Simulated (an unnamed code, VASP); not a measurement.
# ZnB2H46C20O12F8 in two plane-wave programs, part 2 of 2

One calculation is typed for both programs; each brings its own data sets. How far apart do they land? The cell is taken from a series of runs on this material, whose earlier steps may have relaxed, scaled, displaced or heated it; both programs get it as it stands.

VASP 6.6.1 and the unnamed code.

So far. Step 2 (unnamed code: single point, PBE): The run ends at a pressure of 3.19 GPa, with forces up to 7.1 eV/Å.

### 3. VASP: single point, PBE

Level of this step: PBE; plane waves and PAW (C, O, H, B, F, Zn) (VASP).

The same cell, functional, mesh and smearing now go to VASP, with its own data sets.

Lines of VASP's logs that name or quote its potential files are left out.

INCAR reads:

```
SYSTEM = ZnB2H46C20O12F8
PREC = Accurate
ENCUT = 600
EDIFF = 1E-06
NELM = 120
ISMEAR = -1
SIGMA = 0.05
LREAL = Auto
ALGO = Normal
GGA = PE
NBANDS = 200
LORBIT = 11
LWAVE = .FALSE.
LCHARG = .FALSE.
ISIF = 2
LASPH = .TRUE.
GGA_COMPAT = .FALSE.
EFERMI = MIDGAP
NCORE = 2
```

POSCAR reads:

```
ZnB2H46C20O12F8
1.0
   10.0524200000      0.0000000000      0.0000000000
    0.0000000000     10.0524200000      0.0000000000
    0.0000000000      0.0000000000     10.0524200000
C O H B F Zn
20 12 46 2 8 1
Direct
    0.6883600000      0.3280200000      0.8036500000
    0.8568000000      0.1664500000      0.8141300000
    0.8007200000      0.0518300000      0.7423100000
    0.6448400000      0.8845300000      0.7681400000
    0.1862500000      0.6150800000      0.4201600000
    0.1927600000      0.7096300000      0.2099300000
    0.1240200000      0.8418400000      0.1770300000
    0.9616500000      0.9120600000      0.0375500000
    0.4405300000      0.0637300000      0.0043700000
    0.2916500000      0.2598700000      0.9748400000
    0.3754700000      0.3862400000      0.9956100000
    0.3757200000      0.4816600000      0.7719000000
    0.8108900000      0.2064300000      0.3262200000
    0.8639100000      0.3388400000      0.2735300000
    0.9572700000      0.4373000000      0.0927600000
    0.0061100000      0.5451400000      0.8888800000
    0.1800300000      0.9897200000      0.6758700000
    0.1245700000      0.0683900000      0.5581800000
    0.3074300000      0.1919200000      0.4817300000
    0.4667200000      0.3230400000      0.3853400000
    0.8195100000      0.2865500000      0.7545000000
    0.6720000000      0.0234000000      0.8016900000
    0.1099900000      0.6430000000      0.3022200000
    0.9973700000      0.8096700000      0.1289300000
    0.3314900000      0.1478200000      0.0561900000
    0.3296800000      0.4890700000      0.9062200000
    0.9394200000      0.3134300000      0.1521900000
    0.9209400000      0.5477000000      0.1429600000
    0.9995400000      0.4179200000      0.9629200000
    0.1856700000      0.1953400000      0.5359800000
    0.3616100000      0.0873600000      0.4549100000
    0.3375600000      0.3166700000      0.4446900000
    0.6773700000      0.4366400000      0.7836200000
    0.6076500000      0.2735000000      0.7471400000
    0.6817800000      0.3067200000      0.9139700000
    0.9611100000      0.1506500000      0.8078700000
    0.8365700000      0.1702700000      0.9206800000
    0.8738400000      0.9730500000      0.7517800000
    0.7866400000      0.0584000000      0.6337500000
    0.6513100000      0.8711400000      0.6590700000
    0.5439200000      0.8695000000      0.8032600000
    0.7102800000      0.8216700000      0.8231400000
    0.1166200000      0.5663300000      0.4934400000
    0.2756000000      0.5552900000      0.4041500000
    0.2239700000      0.7073300000      0.4610800000
    0.2928100000      0.7389700000      0.2403200000
    0.2027900000      0.6466400000      0.1154100000
    0.1834100000      0.8852600000      0.0886200000
    0.1205900000      0.9067800000      0.2586000000
    0.8570400000      0.9098800000      0.0124300000
    0.9977300000      0.8758600000      0.9397800000
    0.0060100000      0.0077100000      0.0584000000
    0.4116700000      0.0193400000      0.9117700000
    0.5289500000      0.1226800000      0.9816000000
    0.4701600000      0.9841200000      0.0656200000
    0.2910800000      0.2228200000      0.8733000000
    0.1868900000      0.2870800000      0.9877600000
    0.4794900000      0.3581200000      0.9735100000
    0.3593200000      0.4170700000      0.0919200000
    0.3213800000      0.5611800000      0.7093000000
    0.3479600000      0.3882800000      0.7272800000
    0.4806600000      0.4993300000      0.7659700000
    0.7690700000      0.2239500000      0.4230800000
    0.8936800000      0.1345800000      0.3280200000
    0.7437100000      0.1593800000      0.2615500000
    0.7831600000      0.4099700000      0.2544300000
    0.9351300000      0.3805700000      0.3483800000
    0.0934800000      0.6064500000      0.9204200000
    0.0141700000      0.5344100000      0.7808700000
    0.9222700000      0.5936900000      0.9127100000
    0.1367000000      0.8976100000      0.7016200000
    0.1836100000      0.0542600000      0.7655000000
    0.2852000000      0.9685200000      0.6581200000
    0.1281500000      0.0121300000      0.4643200000
    0.0182100000      0.0864600000      0.5745000000
    0.4597200000      0.2843700000      0.2838800000
    0.5060700000      0.4267100000      0.4028400000
    0.5292900000      0.2595200000      0.4518200000
    0.8153300000      0.7693800000      0.4645300000
    0.6200700000      0.6714300000      0.1347700000
    0.8373700000      0.6454700000      0.4005400000
    0.6821700000      0.7827800000      0.4380900000
    0.8697200000      0.8350400000      0.3533100000
    0.9055300000      0.7882700000      0.5684500000
    0.7464000000      0.7338000000      0.1512400000
    0.4982000000      0.7221300000      0.1031500000
    0.6193700000      0.5664200000      0.2374500000
    0.6667200000      0.6034100000      0.0206800000
    0.9044800000      0.7045000000      0.2405900000
```

KPOINTS reads:

```
Automatic mesh
0
Gamma
1 1 1
0 0 0
```

The projector-augmented-wave data sets are C, O, H, B, F and Zn (PBE family, release 64).

On the command line:

```console
$ mpirun -np 8 vasp_gam
```

Numbers of over 12 decimals in the logs are rounded to 6 here.

The log of the run:

```text
[banner, memory and clock lines left out]
running    8 mpi-ranks, on    1 nodes
[...]
LDA part: xc-table for (Slater+PW92), standard interpolation
 POSCAR, INCAR and KPOINTS ok, starting setup
[...]
entering main loop
       N       E                     dE             d eps       ncg     rms          rms(c)
DAV:   1     0.261103601968E+04    0.26110E+04   -0.15361E+05   400   0.144E+03
DAV:   2    -0.178994758037E+03   -0.27900E+04   -0.25904E+04   488   0.337E+02
DAV:   3    -0.510539664691E+03   -0.33154E+03   -0.32813E+03   488   0.131E+02
DAV:   4    -0.520721869081E+03   -0.10182E+02   -0.10127E+02   496   0.262E+01
[...]
DAV:  17    -0.480350059069E+03    0.61181E-05   -0.22976E-05   560   0.157E-02    0.622E-03
DAV:  18    -0.480350054889E+03    0.41800E-05   -0.38462E-06   504   0.145E-02    0.308E-03
DAV:  19    -0.480350053966E+03    0.92361E-06   -0.25158E-06   440   0.541E-03
   1 F= -.48035005E+03 E0= -.48035005E+03  d E =-.240003E-13
```

Parts of OUTCAR (step 3):

```text
  FREE ENERGIE OF THE ION-ELECTRON SYSTEM (eV)
  ---------------------------------------------------
  free  energy   TOTEN  =      -480.3500539657 eV

  energy  without entropy=     -480.3500539657  energy(sigma->0) =     -480.35005397

[... 1 further part left out ...]
```

The run ends at a pressure of 3.38 GPa, with forces up to 7.3 eV/Å.

### 4. Comparison

Known differences besides the potentials themselves: the cutoff is 420 eV in the unnamed code and 600 eV in VASP (PREC = Accurate, projectors in real space). Total energies have different zeros and are not compared.

Both answers:

| quantity | unnamed code | VASP | difference |
| --- | --- | --- | --- |
| pressure (GPa) | 3.19 | 3.38 | -0.19 |
| gap on the k mesh (eV) | 3.349 | 3.330 | +0.019 |

Forces on 10 of the 89 atoms, those with the largest forces and the largest differences (eV/Å; atoms numbered as in POSCAR):

| atom | unnamed code x, y, z | VASP x, y, z |
| --- | --- | --- |
| C7 | 2.998, -1.724, -2.793 | 3.124, -1.692, -2.737 |
| C11 | 0.208, -1.608, -3.576 | 0.234, -1.660, -3.478 |
| C19 | -1.463, -0.844, -1.083 | -1.574, -0.573, -0.996 |
| O28 | 1.667, -4.780, -2.595 | 1.597, -4.605, -2.519 |
| O31 | 1.090, 0.379, 0.037 | 1.300, -0.029, -0.065 |
| B80 | 0.944, -4.575, -1.077 | 0.962, -4.498, -0.992 |
| F81 | -0.066, -4.889, 3.110 | -0.097, -5.072, 3.172 |
| F83 | 1.098, 6.884, 1.157 | 1.117, 7.100, 1.175 |
| F85 | -2.055, 3.563, 0.523 | -2.060, 3.621, 0.492 |
| Zn89 | 1.256, -3.272, -1.027 | 1.419, -3.412, -1.198 |

The forces differ by 65 meV/Å r.m.s., which is 5.3 % of the r.m.s. force of 1.245 eV/Å (both taken over all components). A gap on the mesh is an upper bound, since the band edges may lie between its points.

### 5. Results

```
r.m.s. force difference (single point, PBE) : 5.3 % of the r.m.s. force
```

What this shows: The r.m.s. force difference is 5.3 % of the r.m.s. force (single point, PBE), beyond the 3 % picked in this series as the mark of a large difference. What causes the difference of the single point, PBE pair stays open here. Such differences can come from data sets, numerical settings and the points named under the comparisons, not from the functional's error against experiment.

[Lines on the potential files, build, host, timing and source positions are cut from VASP's logs without a mark.]

[Logs are printed without paths, hosts, clocks, repeated set-up lines and the standing remarks that a program may print on its own settings, such as how far it seeks lower states.]

[Hosts, paths, dates, database ids (printed as entryN), source tags and the programs' standing remarks are cut or masked in the printed files.]

[VASP runs that did not converge can be left out without a line of their own.]
